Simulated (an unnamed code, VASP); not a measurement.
# Cross-check of Ag2Bi between VASP and the unnamed code

One calculation is typed for both programs; each brings its own data sets. How far apart do they land? The cell is generated by rule, not measured, and may not be a known phase. The cell is taken from a series of runs on this material, whose earlier steps may have relaxed, scaled, displaced or heated it; both programs get it as it stands.

Program: the unnamed code. Level of theory: plane waves, with VASP 6.6.1 beside it; PBEsol. Results are calculated unless marked as measured.

The structure was built from a prototype and need not be the compound's stable phase.

## 1. The starting structure

It takes space group I4/mmm (No. 139, tetragonal). The conventional cell has a = 3.515 Å, b = 3.515 Å, c = 10.220 Å, α = 90.00°, β = 90.00°, γ = 90.00°. Nearest to Bi lie 10 Ag at 3.11 to 3.24 Å. Nearest to Ag lie 4 Ag at 2.83 Å and 5 Bi at 3.11 to 3.24 Å. Farther neighbours are not listed.

## 2. VASP: relaxation of cell and atoms, PBEsol

The relaxed volume is the usual yardstick between codes: in a stiff, nearly cubic crystal its relative difference is about their pressure difference at one cell divided by the bulk modulus.

Lines of VASP's logs that name or quote its potential files are left out.

File INCAR:

```
SYSTEM = Ag2Bi
PREC = Accurate
ENCUT = 500
EDIFF = 1E-07
NELM = 120
ISMEAR = 0
SIGMA = 0.1
LREAL = .FALSE.
ALGO = Normal
GGA = PS
NBANDS = 24
LASPH = .TRUE.
LORBIT = 11
LWAVE = .FALSE.
LCHARG = .FALSE.
ISIF = 3
IBRION = 2
NSW = 80
EDIFFG = -0.005
GGA_COMPAT = .FALSE.
NELMIN = 4
KPAR = 2
```

File POSCAR:

```
Ag2Bi
1.0
   -1.7574640000      1.7574640000      5.1098420000
    1.7574640000     -1.7574640000      5.1098420000
    1.7574640000      1.7574640000     -5.1098420000
Bi Ag
1 2
Direct
    0.0000000000      0.0000000000      0.0000000000
    0.6833715211      0.6833715211      0.0000000000
    0.3166284789      0.3166284789      0.0000000000
```

File KPOINTS:

```
Automatic mesh
0
Gamma
16 16 16
0 0 0
```

PAW data sets: Bi_d and Ag (PBE family, release 64).

On the command line:

```bash
mpirun -np 2 vasp_std
```

Numbers of over 12 decimals in the logs are rounded to 6 here.

What it wrote:

```text
[banner, memory and clock lines left out]
running    2 mpi-ranks, on    1 nodes
 distrk:  each k-point on    1 cores,    2 groups
 distr:  one band on    1 cores,    1 groups

 POSCAR found type information on POSCAR BiAg
 POSCAR found :  2 types and       3 ions
|                                                                             |
|               ----> ADVICE to this user running VASP <----                  |
|                                                                             |
|     You enforced a specific xc type in the INCAR file but a different       |
|     [... a line on the potential file left out ...]
|     I HOPE YOU KNOW WHAT YOU ARE DOING!                                     |
|                                                                             |

 LDA part: xc-table for (Slater+PW92), standard interpolation
 POSCAR, INCAR and KPOINTS ok, starting setup
 FFT: planning ... GRIDC
 FFT: planning ... GRID_SOFT
 FFT: planning ... GRID
 WAVECAR not read
 entering main loop
       N       E                     dE             d eps       ncg     rms          rms(c)
DAV:   1     0.315364231113E+03    0.31536E+03   -0.18274E+04 16800   0.169E+03
DAV:   2     0.594312082348E+01   -0.30942E+03   -0.30073E+03 17496   0.445E+02
DAV:   3    -0.109741882472E+02   -0.16917E+02   -0.16777E+02 20032   0.109E+02
DAV:   4    -0.113236659687E+02   -0.34948E+00   -0.34940E+00 19040   0.157E+01
DAV:   5    -0.113378987661E+02   -0.14233E-01   -0.14233E-01 23400   0.299E+00    0.656E+00
DAV:   6    -0.106798319035E+02    0.65807E+00   -0.29198E+00 17992   0.146E+01    0.467E+00
DAV:   7    -0.106577911176E+02    0.22041E-01   -0.11553E-01 18248   0.280E+00    0.261E+00
DAV:   8    -0.106479621814E+02    0.98289E-02   -0.26060E-02 21976   0.119E+00    0.229E-01
DAV:   9    -0.106470714771E+02    0.89070E-03   -0.46436E-03 20752   0.638E-01    0.673E-02
DAV:  10    -0.106470535518E+02    0.17925E-04   -0.43649E-04 18656   0.178E-01    0.114E-02
DAV:  11    -0.106470555189E+02   -0.19671E-05   -0.96472E-06 20968   0.210E-02    0.501E-03
DAV:  12    -0.106470560773E+02   -0.55840E-06   -0.12389E-06 20288   0.122E-02    0.115E-03
DAV:  13    -0.106470559323E+02    0.14504E-06   -0.13954E-07 12064   0.464E-03    0.274E-04
DAV:  14    -0.106470559437E+02   -0.11446E-07   -0.15797E-08 10400   0.133E-03
   1 F= -.10647056E+02 E0= -.10644457E+02  d E =-.106471E+02
[...]
2 F= -.10647178E+02 E0= -.10644574E+02  d E =-.122520E-03
[...]
3 F= -.10647186E+02 E0= -.10644580E+02  d E =-.129905E-03
[...]
4 F= -.10647290E+02 E0= -.10644674E+02  d E =-.104457E-03
[...]
5 F= -.10647408E+02 E0= -.10644774E+02  d E =-.222642E-03
[...]
6 F= -.10647351E+02 E0= -.10644687E+02  d E =-.165283E-03
[...]
7 F= -.10647433E+02 E0= -.10644787E+02  d E =-.246805E-03
 curvature:  -0.73 expect dE=-0.140E-04 dE for cont linesearch -0.647E-07
 ZBRENT: interpolating
 opt :   2.8731  next Energy=   -10.647433 (dE=-0.247E-03)
 bond charge predicted
       N       E                     dE             d eps       ncg     rms          rms(c)
DAV:   1    -0.106474353547E+02   -0.26810E-05   -0.57524E-04 16976   0.155E-01    0.106E-02
DAV:   2    -0.106474328736E+02    0.24810E-05   -0.10363E-05 20424   0.342E-02    0.458E-03
DAV:   3    -0.106474324913E+02    0.38230E-06   -0.76345E-07 21488   0.903E-03    0.210E-03
DAV:   4    -0.106474324747E+02    0.16672E-07   -0.19897E-07 12800   0.519E-03
   8 F= -.10647432E+02 E0= -.10644788E+02  d E =-.246626E-03
 curvature:  -2.31 expect dE=-0.264E-04 dE for cont linesearch -0.147E-07
 trial: gam= 0.11209 g(F)=  0.145E-05 g(S)=  0.995E-05 ort = 0.135E-05 (trialstep = 0.114E+01)
 search vector abs. value=  0.153E-04
 reached required accuracy - stopping structural energy minimisation
```

From OUTCAR (step 2):

```text
ion  position               nearest neighbor table
   1  0.000  0.000  0.000-   2 3.11   2 3.11   2 3.11   3 3.11   2 3.11   3 3.11   3 3.11   3 3.11
                             2 3.24   3 3.24
   2  0.683  0.683  0.000-   3 2.83   3 2.83   3 2.83   3 2.83   1 3.11   1 3.11   1 3.11   1 3.11
                             1 3.24
   3  0.317  0.317  0.000-   2 2.83   2 2.83   2 2.83   2 2.83   1 3.11   1 3.11   1 3.11   1 3.11
                             1 3.24

  LATTYP: Found a body centered tetragonal cell.
 ALAT       =     3.5149280000
 C/A-ratio  =     2.9075087740

 Subroutine GETGRP returns: Found 16 space group operations
 (whereof 16 operations were pure point group operations)

The static configuration has the point symmetry D_4h.

 Found    349 irreducible k-points:

   k-points           NKPTS =    349   k-points in BZ     NKDIM =    349   number of bands    NBANDS=     24

   dimension x,y,z NGX =    42 NGY =   42 NGZ =   42
   dimension x,y,z NGXF=    84 NGYF=   84 NGZF=   84

   ENCUT  =  500.0 eV  36.75 Ry    6.06 a.u.  10.36 10.36 10.36*2*pi/ulx,y,z

   NELECT =      37.0000    total number of electrons

 k-points in reciprocal lattice and weights: Automatic mesh
   0.00000000  0.00000000  0.00000000       0.000
   0.06250000  0.00000000 -0.00000000       0.002
   0.12500000  0.00000000 -0.00000000       0.002
   0.18750000  0.00000000 -0.00000000       0.002
   0.25000000  0.00000000 -0.00000000       0.002
   0.31250000  0.00000000  0.00000000       0.002
   0.37500000  0.00000000 -0.00000000       0.002
   0.43750000  0.00000000 -0.00000000       0.002
   0.50000000  0.00000000 -0.00000000       0.001
[...]
-0.43750000 -0.43750000  0.43750000       0.000
   0.50000000  0.50000000  0.50000000       0.000

 average (electrostatic) potential at core
       1-102.1817       2 -70.6604       3 -70.6604

 E-fermi :   8.5394

 k-point     1 :       0.0000    0.0000    0.0000
  band No.  band energies     occupation
    ...
     14       4.0857      2.00000
     15       4.3800      2.00000
     16       5.0308      2.00000
     17       5.7735      2.00000
     18       6.0697      2.00000
     19      11.2467      0.00000
     20      11.2467      0.00000
     21      13.2461      0.00000
     22      14.9078      0.00000
     23      14.9078      0.00000
    ...

 k-point     2 :       0.0625    0.0000   -0.0000
  band No.  band energies     occupation
    ...
     14       4.1465      2.00000
     15       4.4262      2.00000
     16       5.0302      2.00000
     17       5.6630      2.00000
     18       6.2802      2.00000
     19      10.5805      0.00000
     20      11.2576      0.00000
     21      13.7310      0.00000
     22      14.2053      0.00000
     23      15.0133      0.00000
    ...

 k-point     3 :       0.1250    0.0000   -0.0000
  band No.  band energies     occupation
    ...
     14       4.2827      2.00000
     15       4.5062      2.00000
     16       5.0270      2.00000
     17       5.5341      2.00000
     18       6.6895      2.00000
     19       9.4355      0.00000
     20      11.3008      0.00000
     21      13.0565      0.00000
     22      14.3099      0.00000
     23      15.3150      0.00000
    ...

  Total       -0.0144193     -0.0144193      0.0142418      0.0000000      0.0000000      0.0000000
  in kB       -0.3659789     -0.3659789      0.3614730      0.0000000      0.0000000      0.0000000
  external PRESSURE =      -0.1234949 kB  Pullay stress =       0.0000000 kB

  energy-cutoff  :      500.00
  volume of cell :       63.12
      direct lattice vectors                 reciprocal lattice vectors
    -1.754870360  1.754870360  5.124461049     0.000000000  0.284921332  0.097571236
     1.754870360 -1.754870360  5.124461049     0.284921332  0.000000000  0.097571236
     1.754870360  1.754870360 -5.124461049     0.284921332  0.284921332  0.000000000

 POSITION                                       TOTAL-FORCE (eV/Angst)
 -----------------------------------------------------------------------------------
      0.00000      0.00000      0.00000        -0.000000     -0.000000      0.000000
      0.00000      0.00000      7.01244         0.000000      0.000000     -0.003878
      0.00000      0.00000      3.23648        -0.000000     -0.000000      0.003878
 -----------------------------------------------------------------------------------
    total drift:                                0.000000      0.000000     -0.000000

  FREE ENERGIE OF THE ION-ELECTRON SYSTEM (eV)
  ---------------------------------------------------
  free  energy   TOTEN  =       -10.6474324747 eV

  energy  without entropy=      -10.6421426119  energy(sigma->0) =      -10.64478754

 reached required accuracy - stopping structural energy minimisation

 total charge
# of ion       s       p       d       tot
------------------------------------------
    1        1.557   1.278   9.932  12.768
    2        0.404   0.274   9.163   9.842
    3        0.404   0.274   9.163   9.842
--------------------------------------------------
tot          2.366   1.827  28.259  32.451

[... 3 further parts left out ...]
```

## 3. The unnamed code: relaxation of cell and atoms, PBEsol

The unnamed code runs on its default PAW (the set named soft_2) files.

The same cell, functional, mesh and smearing now go to the unnamed code, which takes its cutoff from its data sets.

File input.yaml:

```yaml
crystal:
  lattice:
    - [-1.7574642986, 1.7574642986, 5.1098417529]
    - [1.7574642986, -1.7574642986, 5.1098417529]
    - [1.7574642986, 1.7574642986, -5.1098417529]
  atoms:
    - { symbol: Bi, position: [0.0, 0.0, 0.0] }
    - { symbol: Ag, position: [0.683371538, 0.683371538, 0.0] }
    - { symbol: Ag, position: [0.316628462, 0.316628462, 0.0] }
kpoints:
  mp_grid: { grid: [16, 16, 16] }
hamiltonian:
  xc: pbesol
scf:
  occupations: { method: gaussian, width: 0.1 }
output:
  forces: true
  stress: true
  eigenvalues: true
  write_density: true
  write_potential: true
  elf: true
  volumetric_format: npy
relax:
  adjacent_minimum: "off"
  f_tol: 0.005
  max_steps: 80
  cell: { stress_tol: 0.05 }
```

On the command line:

```bash
dft run input.yaml --threads 8 --pin off --max-ram 14336MiB --backend cpu --events-out ev --progress --plain --runs-dir out
```

What it wrote:

```text
Engine: dft, aarch64-unknown-linux-gnu
Pseudopotentials: kind: paw
Pseudopotential: Bi, paw, valence charge 15, recommended cutoff 420 eV (normal), Bi.paw
Pseudopotential: Ag, paw, valence charge 19, recommended cutoff 420 eV (normal), Ag.paw
Functional definition: PBEsol
  exchange = pbesol_x
  correlation = pbesol_c
Crystal: 3 atoms, lattice volume = 63.131 Å³
Basis set: ecut = 420 eV, 1233 PW (Γ), exchange–correlation on 80×80×80 points (8 copies of the dense FFT grid, shifted against one another)
Bands: 32, of which v1, the nominal top of the filled ones, is band 27 counted from 1 (26 counted from 0)
Symmetry: 16 space group operations
Space group: I4/mmm (ITA 139), of the structure as read, at distance tolerance 4.0e-5 Å
k-points: 349 of 4096
Non-local potential: Bi, projectors of the file, l = 0: 2, l = 1: 2, l = 2: 2, l = 3: 2
Non-local potential: Ag, projectors of the file, l = 0: 3, l = 1: 2, l = 2: 2, l = 3: 1
PAW form: soft (Blöchl's): semilocal exchange-correlation on the pseudo side does not see the compensation charge
PAW frozen core: Bi, regenerated for the run's functional, and the local potential with it (the file was generated under x = pbe(κ = 0.804, μ = 0.219515), c = pbe(β = 0.066725))
PAW frozen core: Ag, regenerated for the run's functional, and the local potential with it (the file was generated under x = pbe(κ = 0.804, μ = 0.219515), c = pbe(β = 0.066725))
PAW one-centre angular grid: Bi, 590 points (default); XC on 64 Gauss nodes
PAW one-centre angular grid: Ag, 590 points (default); XC on 64 Gauss nodes
Initial density: superposition of atomic densities (neutral atoms: chi_scale 0, normalization atom), corrected by the library's trained network
Initial wavefunctions: pseudopotential atomic-orbital guess
Functional: x = pbesol(κ = 0.804, μ = 0.123457), c = pbesol(β = 0.046)
SCF iter   1: F=—  HF=-27286.228771 eV  |F-HF|=—  |Δ(HF+E_count)|=         —  Δρ=7.38e-3  dr2=3.35e-2  ethr=1.77e-3  ⟨swp⟩=6.0  Hψ=40273  notcnv=0
preconditioner: auto → Kerker (q_TF=auto, 2.650 Å⁻¹)  [metal: Δε(μ)=0.010 eV  Ē_g=14.257 eV  σ=0.100 eV  W_gap=0.06  n_scr=24 (ndim 8)  ℏωp=28.4 eV  f_vac=0.000  D(μ)=1.03/eV (n_scr^D=2)]
SCF iter   2: F=—  HF=-27286.221356 eV  |F-HF|=—  |Δ(HF+E_count)|=   7.42e-3  Δρ=1.85e-3  dr2=1.93e-3  ethr=6.31e-5  ⟨swp⟩=2.0  Hψ=17872  notcnv=0
SCF iter   3: F=—  HF=-27286.220901 eV  |F-HF|=—  |Δ(HF+E_count)|=   4.54e-4  Δρ=8.48e-4  dr2=3.38e-4  ethr=3.65e-6  ⟨swp⟩=2.3  Hψ=14468  notcnv=0
SCF iter   4: F=—  HF=-27286.220835 eV  |F-HF|=—  |Δ(HF+E_count)|=   6.64e-5  Δρ=1.54e-4  dr2=2.65e-5  ethr=6.37e-7  ⟨swp⟩=2.9  Hψ=21820  notcnv=0
SCF iter   5: F=—  HF=-27286.220830 eV  |F-HF|=—  |Δ(HF+E_count)|=   5.31e-6  Δρ=4.33e-5  dr2=2.35e-6  ethr=5.00e-8  ⟨swp⟩=2.6  Hψ=15055  notcnv=0
SCF iter   6: F=—  HF=-27286.220829 eV  |F-HF|=—  |Δ(HF+E_count)|=   6.02e-7  Δρ=1.13e-5  dr2=1.23e-7  ethr=4.43e-9  ⟨swp⟩=2.3  Hψ=15483  notcnv=0
SCF iter   7: F=-27286.220829 eV  HF=-27286.220829 eV  |F-HF|=8.62e-9  |Δ(HF+E_count)|=   2.37e-8  Δρ=4.06e-6  dr2=1.50e-8  ethr=1.89e-10  ⟨swp⟩=12.5  Hψ=81427  notcnv=0
SCF 1 converged in 7 iterations: F = -27286.220829 eV  dr2 = 1.50e-8
  greatest PAW one-centre occupation: 1.001 electrons in one spin orbital (limit 2), on the Ag atom at site 2 (counted from 0), in its partial waves of l = 0
relax step   1: F+E_penalty+E_count = -27286.22082904 eV  Δ(F+E_penalty+E_count) = +0.000e0 eV  max|allowed force component| = 2.770e-2 eV/Å  Δτ_max = 0.0000 Å  P = -0.013 GPa  Ω = 63.131 Å³  (7 SCF iters, dr2 threshold 1.00e-7 eV, accepted)
[...]
relax step   4: F+E_penalty+E_count = -27286.22114024 eV  Δ(F+E_penalty+E_count) = -3.667e-5 eV  max|allowed force component| = 7.408e-3 eV/Å  Δτ_max = 0.0012 Å  P = -0.034 GPa  Ω = 63.206 Å³  energy of the carried Pulay correction = -1.800e-5 eV  (5 SCF iters, dr2 threshold 1.43e-8 eV, accepted)
[...]
relax step   5: F+E_penalty+E_count = -27286.22118554 eV  Δ(F+E_penalty+E_count) = -4.530e-5 eV  max|allowed force component| = 5.659e-3 eV/Å  Δτ_max = 0.0006 Å  P = +0.038 GPa  Ω = 63.156 Å³  energy of the carried Pulay correction = -6.042e-6 eV  (5 SCF iters, dr2 threshold 3.43e-9 eV, accepted)
[...]
relax step   6: F+E_penalty+E_count = -27286.22119022 eV  Δ(F+E_penalty+E_count) = -4.681e-6 eV  max|allowed force component| = 2.257e-4 eV/Å  Δτ_max = 0.0011 Å  P = +0.002 GPa  Ω = 63.177 Å³  energy of the carried Pulay correction = -1.114e-5 eV  (5 SCF iters, dr2 threshold 2.00e-9 eV, accepted)
[...]
relax step   7: F+E_penalty+E_count = -27286.22120141 eV  Δ(F+E_penalty+E_count) = -1.119e-5 eV  max|allowed force component| = 2.275e-4 eV/Å  Δτ_max = 0.0000 Å  P = +0.002 GPa  Ω = 63.177 Å³  stress off target by 1.87e-3 GPa  SCF on the basis re-selected at this cell (its energy is not comparable with the rows above)  (4 SCF iters)
basis re-selected at this cell: Δ(F+E_penalty+E_count) = -1.119e-5 eV, ΔP = -0.000 GPa vs the last step (what re-selecting the basis moved, of the pressure what is left beyond the Pulay correction that the steps carried, after the strain that the cell walked since its last selection, with what the two solves' SCF thresholds leave and, on support functions, any second-order correction that the steps lacked; it is no m [...]
SCF converged after 4 iterations
Free energy (F): -27286.221201 eV
Harris-Foulkes:  -27286.221201 eV  (|F-HF|=7.28e-12)
Internal energy: -27286.215992 eV  (E = F + TS)
E sigma→0 (E₀):  -27286.218597 eV
Entropy (-TS):   -0.005209 eV (-1.736 meV/atom)
Fermi energy:    15.239736 eV
--- Per-component energies (eV) ---
  E_band       = -584.451631
  E_kinetic    = 1358.060578
  E_local      = -6393.004376  (includes V_loc(G=0)·N_el)
  E_nonlocal   = 727.905749
  E_hartree    = 2723.226741
  E_xc         = -518.059253
  E_vxc        = -613.351650  (∫ρ·V_xc dr)
  E_paw        = -18179.071953  (= ΣΔE_a)
  E_vpaw       = -1110.515692  (= ΣTr[D̂ρ^β])
  E_aug_tail   = 0.000121  (compensation charges beyond the density's cutoff)
  E_ewald      = -7006.008829
  E_core_change = 0.735230  (= ΣΔE_core)
  E_smearing   = -0.005209  (= −TS)
  E_closure    = 0.000000  (closes the sum)
  Σ components = -27286.221201   (vs F -27286.221201, Δ=0.00e0)
--- Forces (eV/Å), atoms counted from 1 ---
  atom   1  Bi     0.00000000     0.00000000    -0.00000000
  atom   2  Ag     0.00000000     0.00000000    -0.00022748
  atom   3  Ag     0.00000000     0.00000000     0.00022748
  max |Σ_I F_I| component: 4.42e-18 eV/Å
--- Stress (GPa, compression-positive) ---
        0.001476       0.000000      -0.000000
        0.000000       0.001476      -0.000000
       -0.000000       0.000000       0.001869
  P = ⅓ Tr σ = 0.0016 GPa (0.016 kbar)
--- Band table (eV; the first three rows and the last of 349) ---
  k-point 0: bands = [... 23 lower, 11.7547, 12.4473, 12.7095, 17.9731, 17.9731, 20.0113, 21.6575, 21.6575, ... 1 higher]
  k-point 1: bands = [... 23 lower, 11.7484, 12.5079, 12.8108, 17.1398, 17.6059, 20.7996, 21.0056, 21.2546, ... 1 higher]
  k-point 2: bands = [... 23 lower, 11.6977, 12.7106, 13.1417, 15.9485, 16.8306, 19.6929, 20.3656, 22.6511, ... 1 higher]
  k-point 348: bands = [... 23 lower, 11.2567, 11.7614, 16.7602, 16.7602, 18.2057, 18.4777, 22.4739, 23.6900, ... 1 higher]
--- Relaxed structure (6 steps of the walk, 6 accepted, 1 SCFs on fresh bases) ---
  F+E_penalty+E_count = -27286.22120141 eV   max|allowed force component| = 2.275e-4 eV/Å   (the final SCF, on the basis selected at the relaxed cell)
  cell:  # Å, volume = 63.1772 Å³
    - [-1.750430, 1.750430, 5.154789]
    - [1.750430, -1.750430, 5.154789]
    - [1.750430, 1.750430, -5.154789]
  atoms:
    - { symbol: Bi, position: [0, 0, 0] }
    - { symbol: Ag, position: [0.684047, 0.684047, 0] }
    - { symbol: Ag, position: [0.315953, 0.315953, 0] }
```

It took 34 s on 8 threads of Arm Neoverse V2, shared host; peak memory 0.87 GiB.

## 4. Comparison

Known differences besides the potentials themselves: the data sets hold 53 valence electrons in the unnamed code (on its default PAW (the set named soft_2) files) and 37 in VASP; the cutoff is 420 eV in the unnamed code and 500 eV in VASP; the unnamed code makes its cores anew for this functional, VASP keeps those of its PBE data sets; the unnamed code adds a Pulay correction to the stress that steers its cell, VASP none. Total energies have different zeros and are not compared.

The two programs side by side:

```
                                         quantity  unnamed  VASP  difference
                                      volume (Å³)   63.18  63.12     +0.08 %
edge a after relaxation, in the typed setting (Å)   5.718  5.694     +0.43 %
```

## 5. Results

```json
{
  "difference in edge a after relaxation, in the typed setting (relaxation of cell and atoms, PBEsol)": "0.43 %"
}
```

**Reading.** The difference in edge a after relaxation, in the typed setting is 0.43 % (relaxation of cell and atoms, PBEsol), within the 1.2 % picked in this series as the mark of a large difference, as far as the stopping tolerances let one tell. The data sets hold unlike numbers of valence electrons (53 in the unnamed code and 37 in VASP), so part of the differences may come from the potentials. How closely two codes agree says nothing of how well the functional describes the real material.

[Lines on the potential files, build, host, timing and source positions are cut from VASP's logs without a mark.]

[Logs are printed without paths, hosts, clocks, repeated set-up lines and the standing remarks that a program may print on its own settings, such as how far it seeks lower states.]

[Hosts, paths, dates, database ids (printed as entryN), source tags and the programs' standing remarks are cut or masked in the printed files.]

[VASP runs that did not converge can be left out without a line of their own.]
